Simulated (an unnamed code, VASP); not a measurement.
**C ((7,0) C nanotube) in two plane-wave programs**

One calculation is typed for both programs; each brings its own data sets. How far apart do they land? Of the first pair: The structure shown is the start of the unnamed-code relaxation below; VASP solves that cell, so the two are compared at the walk's first step.

Program: the unnamed code. Level of theory: plane waves, with VASP 6.6.1 beside it; PBE. Results are calculated unless marked as measured.

### 1. The structure

The cell holds 28 atoms: 28 C. Cell: a = 12.280 Å, b = 12.143 Å, c = 4.013 Å, α = 90.0°, β = 90.0°, γ = 90.0°. Vacuum lies along a and b. The structure's axis is c.

### 2. The unnamed code: relaxation, PBE

The unnamed code runs on its default PAW (the set named soft_2) files.

The two programs are compared at the cell with which this relaxation starts, whose forces are those of its first step.

The input, input.yaml:

```yaml
crystal:
  lattice:
    - [12.28, 0.0, 0.0]
    - [0.0, 12.143, 0.0]
    - [0.0, 0.0, 4.0130767036]
  atoms:
    - { symbol: C, position: [0.294837054, 0.599906036, 0.000547263] }
    - { symbol: C, position: [0.294837054, 0.400078229, 0.000547263] }
    - { symbol: C, position: [0.449335517, 0.724500678, 0.000543421] }
    - { symbol: C, position: [0.449335517, 0.275483587, 0.000543421] }
    - { symbol: C, position: [0.641979786, 0.680020311, 0.000538258] }
    - { symbol: C, position: [0.641979786, 0.319963954, 0.000538258] }
    - { symbol: C, position: [0.727743252, 0.499992133, 0.00053924] }
    - { symbol: C, position: [0.294837054, 0.599906036, 0.33278607] }
    - { symbol: C, position: [0.294837054, 0.400078229, 0.33278607] }
    - { symbol: C, position: [0.449335517, 0.724500678, 0.332789912] }
    - { symbol: C, position: [0.449335517, 0.275483587, 0.332789912] }
    - { symbol: C, position: [0.641979786, 0.680020311, 0.332795075] }
    - { symbol: C, position: [0.641979786, 0.319963954, 0.332795075] }
    - { symbol: C, position: [0.727743252, 0.499992133, 0.332794093] }
    - { symbol: C, position: [0.272273786, 0.499992133, 0.50053924] }
    - { symbol: C, position: [0.358037252, 0.680020311, 0.500538258] }
    - { symbol: C, position: [0.358037252, 0.319963954, 0.500538258] }
    - { symbol: C, position: [0.55068152, 0.724500678, 0.500543421] }
    - { symbol: C, position: [0.55068152, 0.275483587, 0.500543421] }
    - { symbol: C, position: [0.705179983, 0.599906036, 0.500547263] }
    - { symbol: C, position: [0.705179983, 0.400078229, 0.500547263] }
    - { symbol: C, position: [0.272273786, 0.499992133, 0.832794093] }
    - { symbol: C, position: [0.358037252, 0.680020311, 0.832795075] }
    - { symbol: C, position: [0.358037252, 0.319963954, 0.832795075] }
    - { symbol: C, position: [0.55068152, 0.724500678, 0.832789912] }
    - { symbol: C, position: [0.55068152, 0.275483587, 0.832789912] }
    - { symbol: C, position: [0.705179983, 0.599906036, 0.83278607] }
    - { symbol: C, position: [0.705179983, 0.400078229, 0.83278607] }
kpoints:
  mp_grid: { grid: [1, 1, 15] }
  band_path: { path: ["Γ", Z], npoints: 50 }
scf:
  occupations: { method: fermi_dirac, width: 0.05 }
hamiltonian:
  xc: pbe
relax:
  max_steps: 40
  f_tol: 0.02
output:
  stress: true
```

On the command line:

```bash
dft run input.yaml --threads 4 --pin off --max-ram 16384MiB --backend cpu --events-out ev --progress --plain --runs-dir out
```

Numbers of over 12 decimals in the logs are rounded to 6 here.

The program printed:

```text
Warning: output.stress: scf.convergence.dr2_threshold = 1e-7 eV (the SCF's general default) is looser than the 2.8e-9 eV advised for a printed stress (1e-10 eV for each atom of the cell: 28). What an SCF threshold leaves in a stress goes as its square root, and in the free energy as the threshold itself, and one threshold admits the most on a small cell: [figures from the program's tests cut] Every solve of this run  [...]
Engine: dft, aarch64-unknown-linux-gnu
Pseudopotentials: kind: paw
Pseudopotential: C, paw, valence charge 4, recommended cutoff 420 eV (normal), C.paw
Functional definition: PBE
  parameter kappa = 0.804
  parameter beta = 0.066725
  exchange = pbe_x(kappa = kappa, mu = beta*pi^2/3)
  correlation = pbe_c(beta = beta)
Crystal: 28 atoms, lattice volume = 598.414 Å³
Basis set: ecut = 420 eV, 11737 PW (Γ), exchange–correlation on 180×180×54 points (8 copies of the dense FFT grid, shifted against one another)
Bands: 84, of which v1, the nominal top of the filled ones, is band 56 counted from 1 (55 counted from 0)
Symmetry: 8 space group operations
Space group: Pmma (ITA 51), of the structure as read, at distance tolerance 8.4e-5 Å
k-points: 8 of 15
Non-local potential: C, projectors of the file, l = 0: 2, l = 1: 2, l = 2: 1
PAW form: soft (Blöchl's): semilocal exchange-correlation on the pseudo side does not see the compensation charge
PAW one-centre angular grid: C, 110 points (default); XC on 64 Gauss nodes
Initial density: superposition of atomic densities (neutral atoms: chi_scale 0, normalization atom), corrected by the library's trained network
Initial wavefunctions: pseudopotential atomic-orbital guess
Functional: x = pbe(κ = 0.804, μ = 0.219515), c = pbe(β = 0.066725)
SCF iter   1: F=—  HF=-7015.762648 eV  |F-HF|=—  |Δ(HF+E_count)|=         —  Δρ=5.46e-3  dr2=1.30e-1  ethr=1.77e-3  ⟨swp⟩=13.5  Hψ=4910  notcnv=0  defer=59
preconditioner: auto → LDOS  [insulator: Δε(μ)=0.311 eV  Ē_g=14.411 eV  σ=0.050 eV  W_gap=0.52  n_scr=88 (ndim 8)  ℏωp=16.1 eV  f_vac=0.571  D(μ)=1.44/eV (n_scr^D=4)  ε∞_Penn≈2.2  β→1.0]
SCF iter   2: F=—  HF=-7015.824413 eV  |F-HF|=—  |Δ(HF+E_count)|=   6.18e-2  Δρ=1.90e-3  dr2=7.85e-2  ethr=1.16e-4  ⟨swp⟩=3.5  Hψ=1360  notcnv=0  defer=158
SCF iter   3: F=—  HF=-7015.806075 eV  |F-HF|=—  |Δ(HF+E_count)|=   1.83e-2  Δρ=9.16e-4  dr2=1.75e-2  ethr=7.01e-5  ⟨swp⟩=2.4  Hψ=911  notcnv=0  defer=158
SCF iter   4: F=—  HF=-7015.802046 eV  |F-HF|=—  |Δ(HF+E_count)|=   4.03e-3  Δρ=2.48e-4  dr2=1.09e-3  ethr=1.56e-5  ⟨swp⟩=2.1  Hψ=833  notcnv=0  defer=158
SCF iter   5: F=—  HF=-7015.802437 eV  |F-HF|=—  |Δ(HF+E_count)|=   3.91e-4  Δρ=4.45e-5  dr2=3.28e-5  ethr=9.77e-7  ⟨swp⟩=2.0  Hψ=975  notcnv=0  defer=158
SCF iter   6: F=-7015.802430 eV  HF=-7015.802430 eV  |F-HF|=1.66e-7  |Δ(HF+E_count)|=   6.56e-6  Δρ=3.87e-6  dr2=2.33e-7  ethr=8.93e-9  ⟨swp⟩=5.0  Hψ=2315  notcnv=0
SCF 1 converged in 6 iterations: F = -7015.802430 eV  dr2 = 2.33e-7
  greatest PAW one-centre occupation: 0.691 electrons in one spin orbital (limit 2), on the C atom at site 23 (counted from 0), in its partial waves of l = 0
relax step   1: F+E_penalty+E_count = -7015.80243013 eV  Δ(F+E_penalty+E_count) = +0.000e0 eV  max|allowed force component| = 1.258e0 eV/Å  Δτ_max = 0.0000 Å  (6 SCF iters, dr2 threshold 1.00e-5 eV, accepted)
Initial density: handed on by an earlier stage of this run
Initial wavefunctions: those handed on with the density
iter 1 solved again at ethr=3.60e-4 eV; its pass at ethr=3.10e-3 eV (dr2=4.03e-1 eV) is discarded
SCF iter   1: F=—  HF=-7016.235282 eV  |F-HF|=—  |Δ(HF+E_count)|=         —  Δρ=8.68e-3  dr2=3.94e-1  ethr=3.60e-4  ⟨swp⟩=1.0  Hψ=2183  notcnv=0  defer=157
preconditioner: auto → LDOS  [insulator: Δε(μ)=0.293 eV  Ē_g=14.215 eV  σ=0.050 eV  W_gap=0.50  n_scr=88 (ndim 8)  ℏωp=16.1 eV  f_vac=0.574  D(μ)=1.40/eV (n_scr^D=4)  ε∞_Penn≈2.3  β→1.0]
SCF iter   2: F=—  HF=-7016.319345 eV  |F-HF|=—  |Δ(HF+E_count)|=   8.41e-2  Δρ=5.77e-3  dr2=6.89e-1  ethr=3.52e-4  ⟨swp⟩=3.8  Hψ=1328  notcnv=0  defer=157
[...]
NSCF: frozen V_eff on 8 k-points
the band table was solved once a step of the walk had ended and its energy, with any forces and stress, was formed, with the checks that follow a solve (4636 applications of the Hamiltonian). They found nothing against the state; the energy, forces and stress were not computed again (output.eigenvalues in the input reference)
NSCF: frozen V_eff on 51 k-points
SCF converged after 3 iterations
Free energy (F): -7016.171303 eV
Harris-Foulkes:  -7016.171303 eV  (|F-HF|=1.09e-9)
Internal energy: -7016.159573 eV  (E = F + TS)
E sigma→0 (E₀):  -7016.165438 eV
Entropy (-TS):   -0.011730 eV (-0.419 meV/atom)
Fermi energy:    0.277537 eV
--- Per-component energies (eV) ---
  E_band       = -997.525975
  E_kinetic    = 2596.410953
  E_local      = -23293.036345  (includes V_loc(G=0)·N_el)
  E_nonlocal   = 777.715038
  E_hartree    = 10397.906904
  E_xc         = -1355.099980
  E_vxc        = -1678.329616  (∫ρ·V_xc dr)
  E_paw        = -2786.249763  (= ΣΔE_a)
  E_vpaw       = -196.105388  (= ΣTr[D̂ρ^β])
  E_aug_tail   = 0.000236  (compensation charges beyond the density's cutoff)
  E_ewald      = 6646.193383
  E_smearing   = -0.011730  (= −TS)
  E_closure    = -0.000000  (closes the sum)
  Σ components = -7016.171303   (vs F -7016.171303, Δ=0.00e0)
--- Forces (eV/Å), atoms counted from 1 ---
  atom   1  C      0.00097633    -0.00068183     0.01784431
  atom   2  C      0.00097633     0.00068183     0.01784431
  atom   3  C     -0.00032065    -0.00062087     0.01823399
  atom   4  C     -0.00032065     0.00062087     0.01823399
  atom   5  C     -0.00040638    -0.00078184     0.01798388
  atom   6  C     -0.00040638     0.00078184     0.01798388
  atom   7  C     -0.00120163     0.00000000     0.01779572
  atom   8  C      0.00097633    -0.00068183    -0.01784431
  atom   9  C      0.00097633     0.00068183    -0.01784431
  atom  10  C     -0.00032065    -0.00062087    -0.01823399
  atom  11  C     -0.00032065     0.00062087    -0.01823399
  atom  12  C     -0.00040638    -0.00078184    -0.01798388
  atom  13  C     -0.00040638     0.00078184    -0.01798388
  atom  14  C     -0.00120163     0.00000000    -0.01779572
  atom  15  C      0.00120163     0.00000000     0.01779572
  atom  16  C      0.00040638    -0.00078184     0.01798388
  atom  17  C      0.00040638     0.00078184     0.01798388
  atom  18  C      0.00032065    -0.00062087     0.01823399
  atom  19  C      0.00032065     0.00062087     0.01823399
  atom  20  C     -0.00097633    -0.00068183     0.01784431
  atom  21  C     -0.00097633     0.00068183     0.01784431
  atom  22  C      0.00120163     0.00000000    -0.01779572
  atom  23  C      0.00040638    -0.00078184    -0.01798388
  atom  24  C      0.00040638     0.00078184    -0.01798388
  atom  25  C      0.00032065    -0.00062087    -0.01823399
  atom  26  C      0.00032065     0.00062087    -0.01823399
  atom  27  C     -0.00097633    -0.00068183    -0.01784431
  atom  28  C     -0.00097633     0.00068183    -0.01784431
  max |Σ_I F_I| component: 3.12e-17 eV/Å
--- Stress (GPa, compression-positive) ---
       -0.013892       0.000000       0.000000
        0.000000      -0.005874       0.000000
        0.000000       0.000000      25.365504
  P = ⅓ Tr σ = 8.4486 GPa (84.486 kbar)
--- Band table (eV; the first three rows and the last of 8) ---
  k-point 0: bands = [... 52 lower, -0.9497, -0.9488, 0.0091, 0.4655, 0.4665, 0.5220, 0.5249, 0.5829, ... 24 higher]
  k-point 1: bands = [... 52 lower, -1.2272, -1.2186, -0.1168, -0.1151, 0.2833, 0.8656, 0.8685, 1.0818, ... 24 higher]
  k-point 2: bands = [... 52 lower, -1.2552, -1.2476, -0.7390, -0.7372, 0.8073, 1.4185, 1.4221, 1.6424, ... 24 higher]
  k-point 7: bands = [... 52 lower, -2.3586, -2.3576, -2.0829, -2.0816, 2.6630, 2.6814, 2.9700, 2.9869, ... 24 higher]
--- Relaxed structure (4 steps of the walk, 4 accepted, 0 SCFs on fresh bases) ---
  F+E_penalty+E_count = -7016.17130264 eV   max|allowed force component| = 1.823e-2 eV/Å
  atoms:
    - { symbol: C, position: [0.291459, 0.601565, -0.00216863] }
    - { symbol: C, position: [0.291459, 0.398420, -0.00216863] }
    - { symbol: C, position: [0.448494, 0.728261, -0.0021652] }
    - { symbol: C, position: [0.448494, 0.271723, -0.0021652] }
    - { symbol: C, position: [0.644326, 0.683020, -0.0021712] }
    - { symbol: C, position: [0.644326, 0.316964, -0.0021712] }
    - { symbol: C, position: [0.731489, 0.499992, -0.00217366] }
    - { symbol: C, position: [0.291459, 0.601565, 0.335502] }
    - { symbol: C, position: [0.291459, 0.398420, 0.335502] }
    - { symbol: C, position: [0.448494, 0.728261, 0.335499] }
    - { symbol: C, position: [0.448494, 0.271723, 0.335499] }
    - { symbol: C, position: [0.644326, 0.683020, 0.335505] }
    - { symbol: C, position: [0.644326, 0.316964, 0.335505] }
    - { symbol: C, position: [0.731489, 0.499992, 0.335507] }
    - { symbol: C, position: [0.268528, 0.499992, 0.497826] }
    - { symbol: C, position: [0.355691, 0.683020, 0.497829] }
    - { symbol: C, position: [0.355691, 0.316964, 0.497829] }
    - { symbol: C, position: [0.551523, 0.728261, 0.497835] }
    - { symbol: C, position: [0.551523, 0.271723, 0.497835] }
    - { symbol: C, position: [0.708559, 0.601565, 0.497831] }
    - { symbol: C, position: [0.708559, 0.398420, 0.497831] }
    - { symbol: C, position: [0.268528, 0.499992, 0.835507] }
    - { symbol: C, position: [0.355691, 0.683020, 0.835505] }
    - { symbol: C, position: [0.355691, 0.316964, 0.835505] }
    - { symbol: C, position: [0.551523, 0.728261, 0.835499] }
    - { symbol: C, position: [0.551523, 0.271723, 0.835499] }
    - { symbol: C, position: [0.708559, 0.601565, 0.835502] }
    - { symbol: C, position: [0.708559, 0.398420, 0.835502] }
```

Run time: 56 s. Hardware: 4 threads of Arm Neoverse V1, shared host; peak memory 2 GiB.

(Continued in part 2 of 3.)

[Lines on the potential files, build, host, timing and source positions are cut from VASP's logs without a mark.]

[Logs are printed without paths, hosts, clocks, repeated set-up lines and the standing remarks that a program may print on its own settings, such as how far it seeks lower states.]

[Hosts, paths, dates, database ids (printed as entryN), source tags and the programs' standing remarks are cut or masked in the printed files.]

[VASP runs that did not converge can be left out without a line of their own.]
